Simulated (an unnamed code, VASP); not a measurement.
# SiF (F-SiSi-F chair, 1 layer): VASP beside the unnamed code, part 2 of 2

One calculation is typed for both programs; each brings its own data sets. How far apart do they land? Of the first pair: The structure shown is the start of the unnamed-code relaxation below; VASP solves that cell, so the two are compared at the walk's first step.

VASP 6.6.1 and the unnamed code.

So far: Starting point; the unnamed code: relaxation, PBE; VASP: single point, PBE, start cell, pair 1.

### Step 3. VASP: single point, PBE, start cell, pair 1 (continued)

Level of this step: PBE; plane waves and PAW (F, Si) (VASP).

Numbers of over 12 decimals in the logs are rounded to 6 here.

From OUTCAR (step 3):

```text
ion  position               nearest neighbor table
   1  0.667  0.333  0.393-   3 1.68
   2  0.333  0.667  0.607-   4 1.68
   3  0.667  0.333  0.481-   1 1.68   4 2.24   4 2.24   4 2.24
   4  0.333  0.667  0.519-   2 1.68   3 2.24   3 2.24   3 2.24

  LATTYP: Found a hexagonal cell.
 ALAT       =     3.6630000000
 C/A-ratio  =     5.2143052143

 Subroutine GETGRP returns: Found 12 space group operations
 (whereof 12 operations were pure point group operations)

The static configuration has the point symmetry D_3d.

 Found     19 irreducible k-points:

   k-points           NKPTS =     19   k-points in BZ     NKDIM =     19   number of bands    NBANDS=     17

   dimension x,y,z NGX =    28 NGY =   28 NGZ =  144
   dimension x,y,z NGXF=    56 NGYF=   56 NGZF=  288

   ENCUT  =  520.0 eV  38.22 Ry    6.18 a.u.   6.81  6.81 35.51*2*pi/ulx,y,z

   NELECT =      22.0000    total number of electrons

 k-points in reciprocal lattice and weights: Automatic mesh
   0.00000000  0.00000000  0.00000000       0.007
   0.08333333 -0.00000000  0.00000000       0.042
   0.16666667 -0.00000000  0.00000000       0.042
   0.25000000 -0.00000000  0.00000000       0.042
   0.33333333 -0.00000000  0.00000000       0.042
   0.41666667  0.00000000  0.00000000       0.042
   0.50000000 -0.00000000  0.00000000       0.021
   0.08333333  0.08333333  0.00000000       0.042
   0.16666667  0.08333333  0.00000000       0.083
[...]
0.33333333  0.25000000  0.00000000       0.083
   0.33333333  0.33333333  0.00000000       0.014

 dipolmoment           0.000000      0.000000     -0.000000 electrons x Angstroem

 average (electrostatic) potential at core
       1 -84.0359       2 -84.0359       3 -93.2121       4 -93.2121

 E-fermi :  -3.8477

 k-point     1 :       0.0000    0.0000    0.0000
  band No.  band energies     occupation
    ...
      8      -8.5662      2.00000
      9      -8.5662      2.00000
     10      -3.9419      1.73640
     11      -3.9419      1.73640
     12      -3.8021      0.57380
     13      -0.0973      0.00000
     14      -0.0973      0.00000
     15       1.2957      0.00000
     16       1.8087      0.00000
     17       2.7578      0.00000

 k-point     2 :       0.0833   -0.0000    0.0000
  band No.  band energies     occupation
    ...
      7      -8.7125      2.00000
      8      -8.5780      2.00000
      9      -8.5715      2.00000
     10      -4.5768      2.00000
     11      -4.1076      1.98902
     12      -3.5260      0.00321
     13      -0.2036      0.00000
     14       0.2539      0.00000
     15       1.7066      0.00000
     16       1.9373      0.00000
    ...

 k-point     3 :       0.1667   -0.0000    0.0000
  band No.  band energies     occupation
    ...
      7      -8.7658      2.00000
      8      -8.6090      2.00000
      9      -8.5876      2.00000
     10      -5.6093      2.00000
     11      -4.4674      1.99999
     12      -3.2021      0.00000
     13      -0.5595      0.00000
     14       1.1620      0.00000
     15       2.2876      0.00000
     16       2.7087      0.00000
    ...

  Total        5.4607021      5.4607019     -3.7745573     -0.0000000      0.0000000      0.0000000
  in kB       39.4204193     39.4204180    -27.2482602     -0.0000000      0.0000000      0.0000000
  external PRESSURE =      17.1975257 kB  Pullay stress =       0.0000000 kB

  energy-cutoff  :      520.00
  volume of cell :      221.94
      direct lattice vectors                 reciprocal lattice vectors
     3.663000000  0.000000000  0.000000000     0.273000273  0.157616784  0.000000000
    -1.831500000  3.172251000  0.000000000     0.000000000  0.315233568  0.000000000
     0.000000000  0.000000000 19.100000000     0.000000000  0.000000000  0.052356021

 POSITION                                       TOTAL-FORCE (eV/Angst)
 -----------------------------------------------------------------------------------
      1.83150      1.05742      7.50000        -0.000000     -0.000000      1.260649
      0.00000      2.11483     11.60000         0.000000      0.000000     -1.260649
      1.83150      1.05742      9.18000         0.000000      0.000000     -2.009039
      0.00000      2.11483      9.92000        -0.000000     -0.000000      2.009039
 -----------------------------------------------------------------------------------
    total drift:                               -0.000001      0.000001      0.000000

  FREE ENERGIE OF THE ION-ELECTRON SYSTEM (eV)
  ---------------------------------------------------
  free  energy   TOTEN  =       -20.7481906634 eV

  energy  without entropy=      -20.7470402671  energy(sigma->0) =      -20.74761547

 vacuum level on the upper side and lower side of the slab         2.874         2.874

 total charge
# of ion       s       p       d       tot
------------------------------------------
    1        1.746   4.339   0.000   6.084
    2        1.746   4.339   0.000   6.084
    3        0.744   0.988   0.000   1.732
    4        0.744   0.988   0.000   1.732
--------------------------------------------------
tot          4.979  10.652   0.000  15.632

[... 3 further parts left out ...]
```

### Step 4. Comparison

Known differences besides the potentials themselves: the cutoff is 420 eV in the unnamed code and 520 eV in VASP. Total energies have different zeros and are not compared.

Forces (eV/Å; atoms numbered as in POSCAR):

| atom | unnamed code x, y, z | VASP x, y, z |
| --- | --- | --- |
| F1 | 0.000, 0.000, 1.413 | 0.000, 0.000, 1.261 |
| F2 | 0.000, 0.000, -1.413 | 0.000, 0.000, -1.261 |
| Si3 | 0.000, 0.000, -2.170 | 0.000, 0.000, -2.009 |
| Si4 | 0.000, 0.000, 2.170 | 0.000, 0.000, 2.009 |

The forces differ by 90 meV/Å r.m.s., which is 9.3 % of the r.m.s. force of 0.968 eV/Å (both taken over all components). Where the cell holds vacuum, a pressure given here is an average over it and none of the material.

### Step 5. The unnamed code: relaxation, PBE

This run makes the geometry at which the two programs are then compared.

The structure compared here is the end of the unnamed-code relaxation.

This is the run of step 2 again, met here at its other cell.

### Step 6. VASP: single point, PBE, cell relaxed in part, pair 2

The same cell, functional, mesh and smearing now go to VASP, with its own data sets.

The input, INCAR:

```
SYSTEM = SiF
PREC = Accurate
ENCUT = 600
EDIFF = 1E-06
NELM = 120
ISMEAR = -1
SIGMA = 0.05
LREAL = .FALSE.
ALGO = Normal
GGA = PE
NBANDS = 17
LORBIT = 11
LWAVE = .FALSE.
LCHARG = .FALSE.
ISIF = 2
LDIPOL = .TRUE.
IDIPOL = 3
DIPOL = 0.5 0.5 0.5
LVHAR = .TRUE.
LASPH = .TRUE.
GGA_COMPAT = .FALSE.
EFERMI = MIDGAP
NELMDL = -8
```

The input, POSCAR:

```
SiF
1.0
    3.9679068203      0.0000000000      0.0000000000
   -1.9839534101      3.4363081062      0.0000000000
    0.0000000000      0.0000000000     19.1000000000
F Si
2 2
Direct
    0.6666666666      0.3333333332      0.3964549574
    0.3333333332      0.6666666666      0.6035450222
    0.6666666666      0.3333333332      0.4816684549
    0.3333333332      0.6666666666      0.5183315247
```

The input, KPOINTS:

```
Automatic mesh
0
Gamma
12 12 1
0 0 0
```

The projector-augmented-wave data sets are F and Si (PBE family, release 64).

Command:

```
$ mpirun -np 1 vasp_std
```

Output:

```text
[... set-up lines as in an earlier step ...]
 entering main loop
       N       E                     dE             d eps       ncg     rms          rms(c)
DAV:   1     0.194018193096E+03    0.19402E+03   -0.89139E+03   678   0.106E+03
DAV:   2     0.622667716762E+01   -0.18779E+03   -0.18089E+03   906   0.222E+02
DAV:   3    -0.219263080663E+02   -0.28153E+02   -0.28042E+02   715   0.103E+02
DAV:   4    -0.224640898662E+02   -0.53778E+00   -0.53639E+00   900   0.160E+01
[...]
DAV:  18    -0.212152189881E+02   -0.17131E-04   -0.51711E-06   853   0.186E-02    0.431E-03
DAV:  19    -0.212152218645E+02   -0.28764E-05   -0.11158E-06   670   0.870E-03    0.103E-03
DAV:  20    -0.212152217467E+02    0.11785E-06   -0.13765E-07   668   0.241E-03
   1 F= -.21215222E+02 E0= -.21215212E+02  d E =-.193627E-04
```

OUTCAR, selected parts (step 6):

```text
  Total       -0.1356245     -0.1356245      0.5018327     -0.0000000      0.0000000     -0.0000000
  in kB       -0.8343759     -0.8343759      3.0873270     -0.0000000      0.0000000     -0.0000000
  external PRESSURE =       0.4728584 kB  Pullay stress =       0.0000000 kB

 POSITION                                       TOTAL-FORCE (eV/Angst)
 -----------------------------------------------------------------------------------
      1.98395      1.14544      7.57229        -0.000000      0.000000     -0.191290
     -0.00000      2.29087     11.52771         0.000000     -0.000000      0.191290
      1.98395      1.14544      9.19987        -0.000000     -0.000000      0.190069
     -0.00000      2.29087      9.90013         0.000000     -0.000000     -0.190069
 -----------------------------------------------------------------------------------
    total drift:                                0.000001      0.000001      0.000851

  FREE ENERGIE OF THE ION-ELECTRON SYSTEM (eV)
  ---------------------------------------------------
  free  energy   TOTEN  =       -21.2152217467 eV

  energy  without entropy=      -21.2152023840  energy(sigma->0) =      -21.21521207

[... 1 part as in an earlier step ...]

[... 2 further parts left out ...]
[key lines of the parts left out:]
E-fermi :  -3.6935
```

### Step 7. Comparison

What differs besides the data sets and the points named for the pairs above, as far as they apply: the cutoff is 420 eV in the unnamed code and 600 eV in VASP; the unnamed code's pressure holds a Pulay correction, VASP's none. Total energies have different zeros and are not compared.

Both answers:

| quantity | unnamed code | VASP | difference |
| --- | --- | --- | --- |
| pressure (GPa) | -0.01 | 0.05 | -0.05 |
| gap on the k mesh (eV) | 0.684 | 0.685 | -0.001 |

Forces (eV/Å; atoms numbered as in POSCAR):

| atom | unnamed code x, y, z | VASP x, y, z |
| --- | --- | --- |
| F1 | 0.000, 0.000, 0.002 | 0.000, 0.000, -0.191 |
| F2 | 0.000, 0.000, -0.002 | 0.000, 0.000, 0.191 |
| Si3 | 0.000, 0.000, -0.001 | 0.000, 0.000, 0.190 |
| Si4 | 0.000, 0.000, 0.001 | 0.000, 0.000, -0.190 |

The forces differ by 111 meV/Å r.m.s., where the r.m.s. force is 0.001 eV/Å in the unnamed code and 0.110 eV/Å in VASP: the atoms lie near their places of rest in the unnamed code, so a percentage would say little (all taken over all components). A gap on the mesh is an upper bound, since the band edges may lie between its points. Where the cell holds vacuum, a pressure given here is an average over it and none of the material.

### Step 8. Summary of results

| Property | Result |
| --- | --- |
| r.m.s. force difference (single point, PBE, start cell, pair 1) | 9.3 % of the r.m.s. force |
| r.m.s. force difference (single point, PBE, cell relaxed in part, pair 2) | 111 meV/Å |

In words: The r.m.s. force difference is 111 meV/Å (single point, PBE, cell relaxed in part, pair 2), beyond the 12 meV/Å picked in this series as the mark of a large difference. What causes the difference of the single point, PBE, start cell, pair 1 pair stays open here. What causes the difference of the single point, PBE, cell relaxed in part, pair 2 pair stays open here. How closely two codes agree says nothing of how well the functional describes the real material.

[Lines on the potential files, build, host, timing and source positions are cut from VASP's logs without a mark.]

[Logs are printed without paths, hosts, clocks, repeated set-up lines and the standing remarks that a program may print on its own settings, such as how far it seeks lower states.]

[Hosts, paths, dates, database ids (printed as entryN), source tags and the programs' standing remarks are cut or masked in the printed files.]

[VASP runs that did not converge can be left out without a line of their own.]
